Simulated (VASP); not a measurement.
# TiCl2 in VASP: notebook

The runs below take TiCl2 through single point, with PBEsol.

All numbers are computed with VASP 6.6.1; they aren't measurements. Logs are shortened: lines on timing, memory, paths and dates and some standing lists are left out, and cuts for length are marked.

### Step 1. The cell of the first run

The typed cell holds 6 atoms: a = 4.329 Å, b = 4.329 Å, c = 8.653 Å, α = 59.98°, β = 59.98°, γ = 60.00°.

### Step 2. Single point, PBEsol, collinear spin

INCAR reads:

```
PREC = Accurate ; ENCUT = 520
EDIFF = 1E-7 ; ISMEAR = 0
SIGMA = 0.02 ; LREAL = F
LASPH = T ; NELM = 150
ALGO = Normal ; ISIF = 2
LWAVE = F ; LCHARG = F
ISPIN = 2 ; MAGMOM = 1 -1 0 0 0 0
LORBIT = 11 ; LMAXMIX = 4
GGA = PS ; NBANDS = 39
```

KPOINTS reads:

```
regular mesh
0
Gamma
  8 8 4
```

POSCAR reads:

```
TiCl2
1.0
    0.0000000000      3.0608633619      3.0608633619
    3.0608633619      0.0000000000      3.0608633619
    6.1182825240      6.1182825240      0.0034441999
Ti Cl
2 4
Direct
    0.0000000000      1.0000000000      1.0000000000
    0.0000000000      1.0000000000      0.5000000000
    0.2505176188      0.2505176188      0.1242235718
    0.7494823812      0.7494823812      0.3757764282
    0.2505176188      0.2505176188      0.6242235718
    0.7494823812      0.7494823812      0.8757764282
```

Potentials or basis: VASP PAW PBE potentials, release 64 (Ti_sv, Cl).

Launch:

```
cat potpaw_PBE.64/Ti_sv/POTCAR potpaw_PBE.64/Cl/POTCAR > POTCAR
mpirun -np 1 vasp_std > vasp.out
```

OUTCAR:

```text
PREC = Accurate
   ENCUT = 520
   EDIFF = 1E-7
   ISMEAR = 0
   LREAL = F
   LASPH = T
   NELM = 150
   ISIF = 2
   ISPIN = 2
   LORBIT = 11
   GGA = PS

 ion  position               nearest neighbor table
   1  0.000  0.000  0.000-   6 2.65   6 2.65   3 2.65   3 2.65   3 2.65   6 2.65   5 2.65   4 2.65

   2  0.000  0.000  0.500-   4 2.65   4 2.65   5 2.65   5 2.65   4 2.65   5 2.65   3 2.65   6 2.65

   3  0.251  0.251  0.124-   1 2.65   1 2.65   1 2.65   2 2.65
   4  0.749  0.749  0.376-   2 2.65   2 2.65   2 2.65   1 2.65
   5  0.251  0.251  0.624-   2 2.65   2 2.65   2 2.65   1 2.65
   6  0.749  0.749  0.876-   1 2.65   1 2.65   1 2.65   2 2.65
[... 7 lines left out ...]
 A1 = (   6.1182825240,   3.0574191621,  -3.0574191620)
 A2 = (   3.0574191621,   3.0574191621,  -6.1182825239)
 A3 = (   3.0574191621,   6.1182825240,  -3.0574191620)

Analysis of symmetry for initial positions (statically):
=====================================================================
 Subroutine PRICEL returns following result:

  LATTYP: Found a trigonal (rhomboedric) cell.
 ALAT       =     4.3262794046
 COS(alpha) =     0.4994369851
[... 12 lines left out ...]
 Subroutine GETGRP returns: Found 12 space group operations
 (whereof 12 operations were pure point group operations)
 out of a pool of 12 trial point group operations.

The static configuration has the point symmetry D_3d.

Analysis of symmetry for dynamics (positions and initial velocities):
=====================================================================
 Subroutine PRICEL returns following result:

  LATTYP: Found a trigonal (rhomboedric) cell.
 ALAT       =     4.3262794046
 COS(alpha) =     0.4994369851
[... 12 lines left out ...]
 Subroutine GETGRP returns: Found 12 space group operations
 (whereof 12 operations were pure point group operations)
 out of a pool of 12 trial point group operations.

The dynamic configuration has the point symmetry D_3d.

Analysis of structural, dynamic, and magnetic symmetry:
=====================================================================
 Subroutine PRICEL returns following result:

  LATTYP: Found a trigonal (rhomboedric) cell.
 ALAT       =     4.3262794046
 COS(alpha) =     0.4994369851
[... 12 lines left out ...]
 Subroutine GETGRP returns: Found 12 space group operations
 (whereof 12 operations were pure point group operations)
 out of a pool of 12 trial point group operations.

The overall configuration has the point symmetry D_3d.

 Subroutine INISYM returns: Found 12 space group operations
 (whereof 12 operations are pure point group operations),
 and found     2 'primitive' translations

----------------------------------------------------------------------------------------

                                     Primitive cell

  volume of cell :      57.3053

  direct lattice vectors                    reciprocal lattice vectors
     3.059141262 -0.001722100 -3.059141262     0.163398595 -0.163306612 -0.163398595
    -0.001722100  3.059141262 -3.059141262    -0.163306612  0.163398595 -0.163398595
     3.059141262  3.059141262  0.001722100     0.163398595  0.163398595  0.163306612

  length of vectors
     4.326279405  4.326279405  4.326279405     0.282961572  0.282961572  0.282961572

  position of ions in fractional coordinates (direct lattice)
     0.000000000  0.000000000  0.000000000
     0.749482381  0.749482381  0.749482381
     0.250517619  0.250517619  0.250517619

  ion indices of the primitive-cell ions
   primitive index   ion index
                 1           1
                 2           3
                 3           6

----------------------------------------------------------------------------------------

 KPOINTS: regular mesh

Automatic generation of k-mesh.
 Grid dimensions read from file:
 generate k-points for:    8    8    4

 Generating k-lattice:

  Cartesian coordinates                     Fractional coordinates (reciprocal lattice)
    -0.020424824  0.020413327  0.020424824     0.125000000  0.000000000  0.000000000
     0.020413327 -0.020424824  0.020424824     0.000000000  0.125000000  0.000000000
     0.020436322  0.020436322 -0.020436322     0.000000000  0.000000000  0.250000000

  Length of vectors
     0.035370197  0.035370197  0.035396748

  Shift w.r.t. Gamma in fractional coordinates (k-lattice)
     0.000000000  0.000000000  0.000000000

 Subroutine IBZKPT returns following result:
 ===========================================

 Found     35 irreducible k-points:

 Following reciprocal coordinates:
            Coordinates               Weight
  0.000000  0.000000  0.000000      1.000000
  0.125000  0.000000  0.000000      6.000000
  0.250000  0.000000  0.000000      6.000000
  0.375000  0.000000 -0.000000      6.000000
  0.500000  0.000000  0.000000      3.000000
  0.125000  0.125000 -0.000000      6.000000
[... 16 lines left out ...]
  0.500000  0.000000  0.250000      6.000000
 -0.250000  0.000000  0.250000      6.000000
 [... further k-points ...]
   k-points           NKPTS =     35   k-points in BZ     NKDIM =     35   number of bands    NBANDS=     39
   number of dos      NEDOS =    301   number of ions     NIONS =      6
   total plane-waves  NPLWV =  65536
   dimension x,y,z NGX =    32 NGY =   32 NGZ =   64
   dimension x,y,z NGXF=    64 NGYF=   64 NGZF=  128
   ions per type =               2   4
   NGX,Y,Z   is equivalent  to a cutoff of  12.29, 12.29, 12.30 a.u.
   NGXF,Y,Z  is equivalent  to a cutoff of  24.58, 24.58, 24.59 a.u.
 SYSTEM =  unknown system
   PREC   = accura    normal or accurate (medium, high low for compatibility)
   ISTART =      0    job   : 0-new  1-cont  2-samecut
   ICHARG =      2    charge: 1-file 2-atom 10-const
   ISPIN  =      2    spin polarized calculation?
   LNONCOLLINEAR =      F non collinear calculations
   LSORBIT =      F    spin-orbit coupling
   LASPH  =      T    aspherical Exc in radial PAW
   ENCUT  =  520.0 eV  38.22 Ry    6.18 a.u.   8.05  8.05 16.09*2*pi/ulx,y,z
   NELM   =    150;   NELMIN=  2; NELMDL= -5     # of ELM steps
   EDIFF  = 0.1E-06   stopping-criterion for ELM
   LREAL  =      F    real-space projection
   EDIFFG = 0.1E-05   stopping-criterion for IOM
   NSW    =      0    number of steps for IOM
   IBRION =     -1    ionic relax: 0-MD 1-quasi-New 2-CG
   NFREE  =      0    steps in history (QN), initial steepest desc. (CG)
   ISIF   =      2    stress and relaxation
   ISYM   =      2    0-nonsym 1-usesym 2-fastsym
   POTIM  = 0.5000    time-step for ionic-motion
   TEBEG  =    0.0;   TEEND  =   0.0 temperature during run
   PSTRESS=    0.0 pullay stress
   NELECT =      52.0000    total number of electrons
   NUPDOWN=      -1.0000    fix difference up-down
   EMIN   =  10.00;   EMAX   =-10.00  energy-range for DOS
   EFERMI =   0.00;   METHOD = LEGACY
   ISMEAR =     0;   SIGMA  =   0.02  broadening in eV -4-tet -1-fermi 0-gaus
   EFERMI_NEDOS =   21; number of points for ismear=-14 and -15
   IALGO  =     38    algorithm
   IMIX   =      4    mixing-type and parameters
     AMIX     =   0.40;   BMIX     =  1.00
     AMIX_MAG =   1.60;   BMIX_MAG =  1.00
  volume/ion in A,a.u.               =      19.10       128.91
  Fermi-wavevector in a.u.,A,eV,Ry     =   1.257962  2.377204 21.530793  1.582469
  Thomas-Fermi vector in A             =   2.391595
   LORBIT       =     11    0 simple, 1 ext, 2 COOP (PROOUT), +10 PAW based schemes
   GGA     = PS    functional components
   LHFCALC =     F    Hartree Fock is set to
   AEXX    =    0.0000 exact exchange contribution
   IVDW    =     0    specifies the selected vdW correction
   LEPSILON=     F    determine dielectric tensor
   LRPA    =     F    only Hartree local field effects (RPA)
 spin polarized calculation
 Gauss-broadening in eV      SIGMA  =   0.02
  energy-cutoff  :      520.00
  volume of cell :      114.61
 maximum number of plane-waves:      3117
   NGX = 17   NGY = 17   NGZ = 33

 number of electron      51.9999989 magnetization       0.0000000

 number of electron      51.9999989 magnetization      -0.0000000

 Free energy of the ion-electron system (eV)
  ---------------------------------------------------
  ext. energy  EPLUGINS =         0.00000000
  ---------------------------------------------------
  free energy    TOTEN  =       -31.78205912 eV

  energy without entropy =      -31.78205912  energy(sigma->0) =      -31.78205912

 E-fermi :   6.8076     XC(G=0): -10.2167

 val. band max:        6.6333945230   @ k =  -0.2500   0.2500   0.0000
 cond. band min:       7.5880922453   @ k =   0.5000   0.0000   0.0000
 fundamental gap:      0.9546977223
 Fermi energy:         6.8075608229

 spin component 1

 k-point     1 :       0.0000    0.0000    0.0000
  band No.  band energies     occupation
      1     -50.8950      1.00000
      2     -49.4401      1.00000
      3     -27.3237      1.00000
      4     -27.2925      1.00000
      5     -27.2925      1.00000
      6     -25.8752      1.00000
[... 973 lines left out ...]
     37      11.9479      0.00000
     38      12.1466      0.00000

 [... further k-points ...]

 spin component 2

 k-point     1 :       0.0000    0.0000    0.0000
  band No.  band energies     occupation
      1     -50.8950      1.00000
      2     -49.4401      1.00000
      3     -27.3237      1.00000
      4     -27.2925      1.00000
      5     -27.2925      1.00000
      6     -25.8752      1.00000
[... 973 lines left out ...]
     37      11.9479      0.00000
     38      12.1466      0.00000

 [... further k-points ...]

 [bands above 38 left out]

------------------------ aborting loop because EDIFF is reached ----------------------------------------

  FORCE on cell =-STRESS in cart. coord.  units (eV):
  Direction    XX          YY          ZZ          XY          YZ          ZX
  --------------------------------------------------------------------------------------
  -------------------------------------------------------------------------------------
  Total        0.0679953      0.0679953      0.0679953      0.0108456     -0.0108456     -0.0108456
  in kB        0.9505262      0.9505262      0.9505262      0.1516142     -0.1516142     -0.1516142
  external PRESSURE =       0.9505262 kB  Pullay stress =       0.0000000 kB

 VOLUME and BASIS-vectors are now :
 -----------------------------------------------------------------------------
  energy-cutoff  :      520.00
  volume of cell :      114.61
      direct lattice vectors                 reciprocal lattice vectors
     0.000000000  3.060863362  3.060863362    -0.163398595  0.163306612  0.163398595
     3.060863362  0.000000000  3.060863362     0.163306612 -0.163398595  0.163398595
     6.118282524  6.118282524  0.003444200     0.081745289  0.081745289 -0.081745289

 POSITION                                       TOTAL-FORCE (eV/Angst)
 -----------------------------------------------------------------------------------
      0.00000      0.00000      0.00000         0.000000      0.000000      0.000000
      3.05914      3.05914      0.00172         0.000000      0.000000      0.000000
      1.52684      1.52684      1.53403        -0.000601     -0.000601      0.000601
      4.59317      4.59317      4.58942         0.000601      0.000601     -0.000601
      4.58598      4.58598      1.53575        -0.000601     -0.000601      0.000601
      7.65231      7.65231      4.59114         0.000601      0.000601     -0.000601
 -----------------------------------------------------------------------------------
    total drift:                                0.000000      0.000000      0.000000

  FREE ENERGIE OF THE ION-ELECTRON SYSTEM (eV)
  ---------------------------------------------------
  free  energy   TOTEN  =       -31.7820591183 eV

  energy  without entropy=      -31.7820591183  energy(sigma->0) =      -31.78205912

 total charge

# of ion       s       p       d       tot
------------------------------------------
    1        2.102   6.042   1.977  10.121
    2        2.102   6.042   1.977  10.121
    3        1.590   3.526   0.000   5.115
    4        1.590   3.526   0.000   5.115
    5        1.590   3.526   0.000   5.115
    6        1.590   3.526   0.000   5.115
--------------------------------------------------
tot         10.563  26.186   3.954  40.703

 magnetization (x)

# of ion       s       p       d       tot
------------------------------------------
    1        0.011   0.009   1.526   1.546
    2       -0.011  -0.009  -1.526  -1.546
    3       -0.001  -0.017   0.000  -0.018
    4        0.001   0.017   0.000   0.018
    5        0.001   0.017   0.000   0.018
    6       -0.001  -0.017   0.000  -0.018
--------------------------------------------------
tot          0.000   0.000   0.000   0.000
```

It took 9.4 min on 1 thread of AMD EPYC (Zen 3), shared host; peak memory 0.4 GiB.

Results:

```yaml
Free_energy: -31.7821 eV
Pressure: 0.1 GPa
Band_gap_on_the_k_mesh: 0.95 eV
Net_moment: 0.00 μB per cell
Site_moments: Ti +1.55, -1.55; Cl -0.02, +0.02 (each value once) μB
Valence_electrons_inside_the_program's_atomic_spheres: Ti 10.12; Cl 5.12
```

Levels at points of the mesh, in eV from the valence-band top:
Spin up:
```
           k point  band 22  band 23  band 24  band 25  band 26  band 27  band 28  band 29  band 30  band 31
(0.00, 0.00, 0.00)    -3.58    -3.58    -3.58    -0.37    -0.37     1.22     1.27     1.27     2.32     2.32
(0.50, 0.00, 0.00)    -3.67    -3.66    -2.68    -0.40    -0.06     0.95     1.10     1.46     1.48     1.98
(0.00, 0.00, 0.50)    -4.31    -4.28    -4.28    -0.21    -0.21     1.24     1.59     1.59     1.85     1.98
(0.50, 0.00, 0.50)    -4.07    -3.71    -3.66    -0.20    -0.07     1.01     1.43     1.48     1.63     1.84
```
Spin down:
| k point | band 22 | band 23 | band 24 | band 25 | band 26 | band 27 | band 28 | band 29 | band 30 | band 31 |
| --- | --- | --- | --- | --- | --- | --- | --- | --- | --- | --- |
| (0.00, 0.00, 0.00) | -3.58 | -3.58 | -3.58 | -0.37 | -0.37 | 1.22 | 1.27 | 1.27 | 2.32 | 2.32 |
| (0.50, 0.00, 0.00) | -3.67 | -3.66 | -2.68 | -0.40 | -0.06 | 0.95 | 1.10 | 1.46 | 1.48 | 1.98 |
| (0.00, 0.00, 0.50) | -4.31 | -4.28 | -4.28 | -0.21 | -0.21 | 1.24 | 1.59 | 1.59 | 1.85 | 1.98 |
| (0.50, 0.00, 0.50) | -4.07 | -3.71 | -3.66 | -0.20 | -0.07 | 1.01 | 1.43 | 1.48 | 1.63 | 1.84 |

Caveat: the PAW data sets were made with another functional, which shifts forces and pressure a little.

### Step 3. Single point, PBEsol, collinear spin

INCAR reads:

```
PREC = Accurate
ENCUT = 500
EDIFF = 1E-6
ISMEAR = 0
SIGMA = 0.02
LREAL = False
LASPH = True
NELM = 200
ALGO = Normal
ISIF = 2
LWAVE = False
LCHARG = True
ISPIN = 2
MAGMOM = 0.67 -0.01 -0.01
LORBIT = 11
NUPDOWN = 0.75
LMAXMIX = 4
GGA = PS
LELF = True
LVHAR = True
NBANDS = 24
GGA_COMPAT = False
```

KPOINTS reads:

```
Automatic mesh
0
Gamma
  8 8 8
```

POSCAR reads:

```
TiCl2
1.0
    0.0000000000      3.0585208695      3.0585208695
    3.0585208695      0.0000000000      3.0585208695
    3.0585208695      3.0585208695      0.0000000000
Ti Cl
1 2
Direct
    0.0000000000      0.0000000000      0.0000000000
    0.2500000000      0.2500000000      0.2500000000
    0.7500000000      0.7500000000      0.7500000000
```

Potentials or basis: VASP PAW PBE potentials, release 64 (Ti_sv, Cl).

Launch:

```
cat potpaw_PBE.64/Ti_sv/POTCAR potpaw_PBE.64/Cl/POTCAR > POTCAR
mpirun -np 1 vasp_std > vasp.out
```

Run time: 71 s. Hardware: 1 thread of Intel Xeon 8481C, shared host; peak memory 0.23 GiB.

Results (log left out):

- Free energy: -15.3385 eV
- Pressure: -2.6 GPa
- Net moment: 0.75 μB per cell
- Site moments: Ti +0.63; Cl -0.01 μB
- Valence electrons inside the program's atomic spheres: Ti 10.09; Cl 5.10

Caveat: the PAW data sets were made with another functional, which shifts forces and pressure a little; the total moment is fixed, so each spin has its own Fermi level and the state may be an excited one.

### Step 4. Single point, PBEsol

INCAR reads:

```
SYSTEM = TiCl2
ALGO = Normal ; EDIFF = 1E-6
ENCUT = 500 ; GGA = PS
GGA_COMPAT = .False. ; ISIF = 2
ISMEAR = 0 ; LASPH = .True.
LCHARG = .True. ; LELF = .True.
LREAL = .False. ; LVHAR = .True.
LWAVE = .False. ; NBANDS = 20
NELM = 120 ; PREC = Accurate
SIGMA = 0.02
```

KPOINTS reads:

```
k-points
0
Gamma
  8 8 8
  0 0 0
```

POSCAR reads:

```
TiCl2
1.0
    0.0000000000      2.9746832225      2.9746832225
    2.9746832225      0.0000000000      2.9746832225
    2.9746832225      2.9746832225      0.0000000000
Ti Cl
1 2
Direct
    0.0000000000      0.0000000000      0.0000000000
    0.2500000000      0.2500000000      0.2500000000
    0.7500000000      0.7500000000      0.7500000000
```

Launch:

```
cat potpaw_PBE.64/Ti_sv/POTCAR potpaw_PBE.64/Cl/POTCAR > POTCAR
mpirun -np 1 vasp_std > vasp.out
```

Wall time 20 s (1 thread of Intel Xeon (Emerald Rapids), shared host); peak memory 0.18 GiB.

The run converged. Its results:

- Free energy: -15.2301 eV
- Pressure: 3.3 GPa
- Band gap on the k mesh: zero (bands 13 and 14 overlap by 0.64 eV)

Levels at points of the mesh, in eV from the Fermi level:
| k point | band 11 | band 12 | band 13 | band 14 | band 15 | band 16 |
| --- | --- | --- | --- | --- | --- | --- |
| (0.00, 0.00, 0.00) | -3.99 | -3.99 | -0.46 | -0.46 | 2.29 | 2.29 |
| (0.50, 0.00, 0.00) | -5.74 | -5.74 | -0.05 | -0.05 | 0.80 | 2.04 |
| (0.50, 0.50, 0.00) | -4.17 | -2.97 | -0.62 | 0.39 | 0.83 | 1.37 |

Caveat: the cell stands under pressure; the PAW data sets were made with another functional, which shifts forces and pressure a little; semilocal functionals often make such compounds metallic where correlation or magnetic order opens a gap, which also shifts bond lengths.

### Step 5. The runs side by side

```tsv
spin	fixed moment (μB)	cell	k mesh	cutoff (eV)	gap on the mesh (eV)	pressure (GPa)	moment (μB)
collinear	-	a = 4.329, b = 4.329, c = 8.653 Å, angles 60.0°, 6 atoms, atomic positions A	8 × 8 × 4	520	0.95	0.1	0.00
collinear	0.75	a = 4.325 Å, angles 60.0°, 3 atoms, atomic positions B	8 × 8 × 8	500	-	-2.6	0.75
off	-	a = 4.207 Å, angles 60.0°, 3 atoms, atomic positions B	8 × 8 × 8	500	none	3.3	-
```

Alike in all rows: task single point; level PBEsol; potentials or basis VASP PAW PBE potentials, release 64 (Ti_sv, Cl); smearing gaussian 0.02 eV.

Caveats: the PAW data sets were made with another functional, which shifts forces and pressure a little; the total moment is fixed, so each spin has its own Fermi level and the state may be an excited one (at least some runs); the cell stands under pressure (at least some runs); semilocal functionals often make such compounds metallic where correlation or magnetic order opens a gap, which also shifts bond lengths (at least some runs).

Total energies depend on the potentials used, so only differences within one code and one set of settings carry meaning.
